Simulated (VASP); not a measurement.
# K6SiSe (Fm-3m) in VASP: single point with PBE

Aim: the single point of K6SiSe with PBE.

Everything below comes from runs of VASP 6.6.1. Logs are shortened: lines on timing, memory, paths and dates and some standing lists are left out, and cuts for length are marked.

**1. The cell of the first run**

It takes space group Fm-3m (No. 225, cubic). The conventional cell has a = 13.066 Å, b = 13.066 Å, c = 13.066 Å, α = 90.00°, β = 90.00°, γ = 90.00°. K (site symmetry 4mm) has 1 Se at 3.24 Å and 1 Si at 3.30 Å as nearest neighbours. Around Si (site symmetry m-3m) lie 6 K at 3.30 Å. Se (site symmetry m-3m) is surrounded by 6 K at 3.24 Å.

The cell was built by a generator and needn't be a form met in nature.

**2. Single point, PBE (species swapped into the AgAsF6 type (Fm-3m, No. 225))**

File INCAR:

```
SYSTEM = K6SiSe
PREC = Accurate ; ENCUT = 520
EDIFF = 1E-6 ; ISMEAR = 0
SIGMA = 0.1 ; LREAL = .False.
LASPH = .True. ; NELM = 100
ALGO = Fast ; ISIF = 2
LWAVE = .False. ; LCHARG = .False.
GGA = PE ; NBANDS = 42
```

File KPOINTS:

```
Automatic mesh
0
Gamma
  6 6 6
  0 0 0
```

File POSCAR:

```
K6SiSe
1.0
    0.0000000000      6.5327601191      6.5327601191
    6.5327601191      0.0000000000      6.5327601191
    6.5327601191      6.5327601191      0.0000000000
K Si Se
6 1 1
Direct
    0.2522736837      0.2522736837      0.7477263163
    0.7477263163      0.2522736837      0.2522736837
    0.2522736837      0.7477263163      0.2522736837
    0.7477263163      0.2522736837      0.7477263163
    0.2522736837      0.7477263163      0.7477263163
    0.7477263163      0.7477263163      0.2522736837
    0.0000000000      0.0000000000      0.0000000000
    0.5000000000      0.5000000000      0.5000000000
```

Potentials or basis: VASP PAW PBE potentials, release 64 (K_sv, Si, Se).

Command:

```console
cat potpaw_PBE.64/K_sv/POTCAR potpaw_PBE.64/Si/POTCAR potpaw_PBE.64/Se/POTCAR > POTCAR
mpirun -np 1 vasp_std > vasp.out
```

OUTCAR:

```text
SYSTEM = K6SiSe
   PREC = Accurate
   ENCUT = 520
   EDIFF = 1E-6
   ISMEAR = 0
   LREAL = .False.
   LASPH = .True.
   NELM = 100
   ISIF = 2
   GGA = PE

 ion  position               nearest neighbor table
   1  0.252  0.252  0.748-   8 3.24   7 3.30
   2  0.748  0.252  0.252-   8 3.24   7 3.30
   3  0.252  0.748  0.252-   8 3.24   7 3.30
   4  0.748  0.252  0.748-   8 3.24   7 3.30
   5  0.252  0.748  0.748-   8 3.24   7 3.30
   6  0.748  0.748  0.252-   8 3.24   7 3.30
   7  0.000  0.000  0.000-   1 3.30   2 3.30   3 3.30   4 3.30   5 3.30   6 3.30
   8  0.500  0.500  0.500-   1 3.24   2 3.24   3 3.24   4 3.24   5 3.24   6 3.24

  LATTYP: Found a face centered cubic cell.
 ALAT       =    13.0655202382

  Lattice vectors:

 A1 = (   0.0000000000,   6.5327601191,   6.5327601191)
 A2 = (   6.5327601191,   0.0000000000,   6.5327601191)
 A3 = (   6.5327601191,   6.5327601191,   0.0000000000)

Analysis of symmetry for initial positions (statically):
=====================================================================
 Subroutine PRICEL returns:
 Original cell was already a primitive cell.

 Routine SETGRP: Setting up the symmetry group for a
 face centered cubic supercell.

 Subroutine GETGRP returns: Found 48 space group operations
 (whereof 48 operations were pure point group operations)
 out of a pool of 48 trial point group operations.

The static configuration has the point symmetry O_h .

Analysis of symmetry for dynamics (positions and initial velocities):
=====================================================================
 Subroutine PRICEL returns:
 Original cell was already a primitive cell.

 Routine SETGRP: Setting up the symmetry group for a
 face centered cubic supercell.

 Subroutine GETGRP returns: Found 48 space group operations
 (whereof 48 operations were pure point group operations)
 out of a pool of 48 trial point group operations.

The dynamic configuration has the point symmetry O_h .

 Subroutine INISYM returns: Found 48 space group operations
 (whereof 48 operations are pure point group operations),
 and found     1 'primitive' translations

----------------------------------------------------------------------------------------

                                     Primitive cell

  volume of cell :     557.5966

  direct lattice vectors                    reciprocal lattice vectors
     0.000000000  6.532760119  6.532760119    -0.076537327  0.076537327  0.076537327
     6.532760119  0.000000000  6.532760119     0.076537327 -0.076537327  0.076537327
     6.532760119  6.532760119  0.000000000     0.076537327  0.076537327 -0.076537327

  length of vectors
     9.238717960  9.238717960  9.238717960     0.132566540  0.132566540  0.132566540

  position of ions in fractional coordinates (direct lattice)
     0.252273684  0.252273684  0.747726316
     0.747726316  0.252273684  0.252273684
     0.252273684  0.747726316  0.252273684
     0.747726316  0.252273684  0.747726316
     0.252273684  0.747726316  0.747726316
     0.747726316  0.747726316  0.252273684
     0.000000000  0.000000000  0.000000000
     0.500000000  0.500000000  0.500000000

  ion indices of the primitive-cell ions
   primitive index   ion index
                 1           1
                 2           2
                 3           3
                 4           4
                 5           5
                 6           6
                 7           7
                 8           8

----------------------------------------------------------------------------------------

 KPOINTS: Automatic mesh

Automatic generation of k-mesh.
 Grid dimensions read from file:
 generate k-points for:    6    6    6

 Generating k-lattice:

  Cartesian coordinates                     Fractional coordinates (reciprocal lattice)
    -0.012756221  0.012756221  0.012756221     0.166666667  0.000000000  0.000000000
     0.012756221 -0.012756221  0.012756221     0.000000000  0.166666667  0.000000000
     0.012756221  0.012756221 -0.012756221     0.000000000  0.000000000  0.166666667

  Length of vectors
     0.022094423  0.022094423  0.022094423

  Shift w.r.t. Gamma in fractional coordinates (k-lattice)
     0.000000000  0.000000000  0.000000000

 Subroutine IBZKPT returns following result:
 ===========================================

 Found     16 irreducible k-points:

 Following reciprocal coordinates:
            Coordinates               Weight
  0.000000  0.000000  0.000000      1.000000
  0.166667  0.000000  0.000000      8.000000
  0.333333  0.000000  0.000000      8.000000
  0.500000  0.000000  0.000000      4.000000
  0.166667  0.166667  0.000000      6.000000
  0.333333  0.166667  0.000000     24.000000
[... 8 lines left out ...]
 -0.333333  0.333333  0.166667     24.000000
 -0.333333  0.500000  0.166667     12.000000
   k-points           NKPTS =     16   k-points in BZ     NKDIM =     16   number of bands    NBANDS=     42
   number of dos      NEDOS =    301   number of ions     NIONS =      8
   total plane-waves  NPLWV = 343000
   dimension x,y,z NGX =    70 NGY =   70 NGZ =   70
   dimension x,y,z NGXF=   140 NGYF=  140 NGZF=  140
   ions per type =               6   1   1
   NGX,Y,Z   is equivalent  to a cutoff of  12.60, 12.60, 12.60 a.u.
   NGXF,Y,Z  is equivalent  to a cutoff of  25.19, 25.19, 25.19 a.u.
 SYSTEM =  K6SiSe
   PREC   = accura    normal or accurate (medium, high low for compatibility)
   ISTART =      0    job   : 0-new  1-cont  2-samecut
   ICHARG =      2    charge: 1-file 2-atom 10-const
   ISPIN  =      1    spin polarized calculation?
   LNONCOLLINEAR =      F non collinear calculations
   LSORBIT =      F    spin-orbit coupling
   LASPH  =      T    aspherical Exc in radial PAW
   ENCUT  =  520.0 eV  38.22 Ry    6.18 a.u.  17.18 17.18 17.18*2*pi/ulx,y,z
   NELM   =    100;   NELMIN=  2; NELMDL= -5     # of ELM steps
   EDIFF  = 0.1E-05   stopping-criterion for ELM
   LREAL  =      F    real-space projection
   EDIFFG = 0.1E-04   stopping-criterion for IOM
   NSW    =      0    number of steps for IOM
   IBRION =     -1    ionic relax: 0-MD 1-quasi-New 2-CG
   NFREE  =      0    steps in history (QN), initial steepest desc. (CG)
   ISIF   =      2    stress and relaxation
   ISYM   =      2    0-nonsym 1-usesym 2-fastsym
   POTIM  = 0.5000    time-step for ionic-motion
   TEBEG  =    0.0;   TEEND  =   0.0 temperature during run
   PSTRESS=    0.0 pullay stress
   NELECT =      64.0000    total number of electrons
   NUPDOWN=      -1.0000    fix difference up-down
   EMIN   =  10.00;   EMAX   =-10.00  energy-range for DOS
   EFERMI =   0.00;   METHOD = LEGACY
   ISMEAR =     0;   SIGMA  =   0.10  broadening in eV -4-tet -1-fermi 0-gaus
   EFERMI_NEDOS =   21; number of points for ismear=-14 and -15
   IALGO  =     68    algorithm
   IMIX   =      4    mixing-type and parameters
     AMIX     =   0.40;   BMIX     =  1.00
     AMIX_MAG =   1.60;   BMIX_MAG =  1.00
  volume/ion in A,a.u.               =      69.70       470.36
  Fermi-wavevector in a.u.,A,eV,Ry     =   0.795600  1.503466  8.612207  0.632979
  Thomas-Fermi vector in A             =   1.901960
   LORBIT       =      0    0 simple, 1 ext, 2 COOP (PROOUT), +10 PAW based schemes
   GGA     = PE    functional components
   LHFCALC =     F    Hartree Fock is set to
   AEXX    =    0.0000 exact exchange contribution
   IVDW    =     0    specifies the selected vdW correction
   LEPSILON=     F    determine dielectric tensor
   LRPA    =     F    only Hartree local field effects (RPA)
 non-spin polarized calculation
 RMM-DIIS sequential band-by-band and
 Gauss-broadening in eV      SIGMA  =   0.10
  energy-cutoff  :      520.00
  volume of cell :      557.60
 maximum number of plane-waves:     15065
 NGX is ok and might be reduce to    70
   NGX = 35   NGY = 35   NGZ = 35

 number of electron      63.9999998 magnetization

 Free energy of the ion-electron system (eV)
  ---------------------------------------------------
  ext. energy  EPLUGINS =         0.00000000
  ---------------------------------------------------
  free energy    TOTEN  =       -16.84617888 eV

  energy without entropy =      -16.83561426  energy(sigma->0) =      -16.84089657

 E-fermi :  -0.3957     XC(G=0):  -5.2633

 val. band max:       -0.4650255276   @ k =   0.0000   0.0000   0.0000
 cond. band min:      -0.3571508352   @ k =   0.1667   0.0000   0.0000
 fundamental gap:      0.1078746924
 Fermi energy:        -0.3956686091

 k-point     1 :       0.0000    0.0000    0.0000
  band No.  band energies     occupation
      1     -31.7478      2.00000
      2     -31.7442      2.00000
      3     -31.7442      2.00000
      4     -31.7442      2.00000
      5     -31.7424      2.00000
      6     -31.7424      2.00000
[... 34 lines left out ...]
     41       2.7575      0.00000
     42       2.7657      0.00000

 k-point     2 :       0.1667    0.0000    0.0000
  band No.  band energies     occupation
      1     -31.7476      2.00000
      2     -31.7444      2.00000
      3     -31.7441      2.00000
      4     -31.7441      2.00000
      5     -31.7426      2.00000
      6     -31.7426      2.00000
[... 34 lines left out ...]
     41       2.6351      0.00000
     42       2.7126      0.00000

 k-point     3 :       0.3333    0.0000    0.0000
  band No.  band energies     occupation
      1     -31.7470      2.00000
      2     -31.7451      2.00000
      3     -31.7438      2.00000
      4     -31.7438      2.00000
      5     -31.7429      2.00000
      6     -31.7429      2.00000
[... 537 lines left out ...]
      4     -31.7440      2.00000
      5     -31.7430      2.00000
      6     -31.7429      2.00000
[... 34 lines left out ...]
     41       2.7097      0.00000
     42       2.9234      0.00000

 k-point    16 :      -0.3333    0.5000    0.1667
  band No.  band energies     occupation
      1     -31.7459      2.00000
      2     -31.7450      2.00000
      3     -31.7442      2.00000
      4     -31.7442      2.00000
      5     -31.7433      2.00000
      6     -31.7427      2.00000
[... 34 lines left out ...]
     41       2.5352      0.00000
     42       2.9236      0.00000

------------------------ aborting loop because EDIFF is reached ----------------------------------------

  FORCE on cell =-STRESS in cart. coord.  units (eV):
  Direction    XX          YY          ZZ          XY          YZ          ZX
  --------------------------------------------------------------------------------------
  -------------------------------------------------------------------------------------
  Total        0.0122032      0.0122032      0.0122032      0.0000000      0.0000000      0.0000000
  in kB        0.0350642      0.0350642      0.0350642      0.0000000      0.0000000      0.0000000
  external PRESSURE =       0.0350642 kB  Pullay stress =       0.0000000 kB

 VOLUME and BASIS-vectors are now :
 -----------------------------------------------------------------------------
  energy-cutoff  :      520.00
  volume of cell :      557.60
      direct lattice vectors                 reciprocal lattice vectors
     0.000000000  6.532760119  6.532760119    -0.076537327  0.076537327  0.076537327
     6.532760119  0.000000000  6.532760119     0.076537327 -0.076537327  0.076537327
     6.532760119  6.532760119  0.000000000     0.076537327  0.076537327 -0.076537327

 POSITION                                       TOTAL-FORCE (eV/Angst)
 -----------------------------------------------------------------------------------
      6.53276      6.53276      3.29609         0.000000      0.000000     -0.003926
      3.29609      6.53276      6.53276        -0.003926      0.000000      0.000000
      6.53276      3.29609      6.53276         0.000000     -0.003926      0.000000
      6.53276      9.76943      6.53276         0.000000      0.003926      0.000000
      9.76943      6.53276      6.53276         0.003926      0.000000      0.000000
      6.53276      6.53276      9.76943         0.000000      0.000000      0.003926
      0.00000      0.00000      0.00000         0.000000      0.000000      0.000000
      6.53276      6.53276      6.53276         0.000000      0.000000      0.000000
 -----------------------------------------------------------------------------------
    total drift:                               -0.000000     -0.000000      0.000000

  FREE ENERGIE OF THE ION-ELECTRON SYSTEM (eV)
  ---------------------------------------------------
  free  energy   TOTEN  =       -16.8461788820 eV

  energy  without entropy=      -16.8356142575  energy(sigma->0) =      -16.84089657
```

It took 12 min on 1 thread of Intel Xeon Platinum 8488C (Sapphire Rapids), shared host; peak memory 0.87 GiB.

What came out:

| Item | Value |
| --- | --- |
| Free energy | -16.8462 eV |
| Pressure | 0.0 GPa |
| Largest force | 0.004 eV/Å |
| Band gap on the k mesh | none (metal or under the smearing width) |

Forces on the atoms (eV/Å):
```
K    0.000  0.000 -0.004
K   -0.004  0.000  0.000
K    0.000 -0.004  0.000
K    0.000  0.004  0.000
K    0.004  0.000  0.000
K    0.000  0.000  0.004
Si   0.000  0.000  0.000
Se   0.000  0.000  0.000
```

Levels at points of the mesh, in eV from the Fermi level:
| k point | band 28 | band 29 | band 30 | band 31 | band 32 | band 33 | band 34 | band 35 | band 36 | band 37 |
| --- | --- | --- | --- | --- | --- | --- | --- | --- | --- | --- |
| (0.00, 0.00, 0.00) | -1.99 | -1.99 | -0.53 | -0.07 | -0.07 | -0.07 | 1.51 | 1.59 | 1.59 | 1.59 |
| (0.50, 0.00, 0.00) | -1.96 | -1.96 | -0.61 | -0.21 | -0.21 | 0.36 | 0.92 | 1.76 | 1.76 | 1.99 |
| (0.50, 0.50, 0.00) | -2.00 | -2.00 | -0.37 | -0.16 | -0.16 | 0.55 | 0.84 | 1.03 | 1.74 | 1.74 |
